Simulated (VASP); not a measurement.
A 63-atom supercell of MgO (rock salt) holds Mg vacancy in charge state -2. It is relaxed twice, with the total moment held at 0 and at 2 μB. Level of theory: PBE GGA, VASP's PBE PAW potentials (set 64) (plane waves; VASP 6.6.1). Numerical set-up: PREC = Normal, LREAL = Auto, ISYM = 0, NELECT = 256.0, EDIFF = 1E-5, 400 eV cut-off, 1×1×1 Γ-centred mesh, Gaussian smearing of 0.050 eV, potentials Mg O.

The cell is charged, with a uniform compensating background. The supercell is sampled at Γ alone, which is coarse: total energies, pressure and levels can be off, energies of defects by several tenths of an eV.

Problem. Which spin state lies lower, and by how much?

Solution. The state with 0 μB lies lower, by 4.40 eV.

The cell is a supercell with a defect, built from MgO (rock salt).
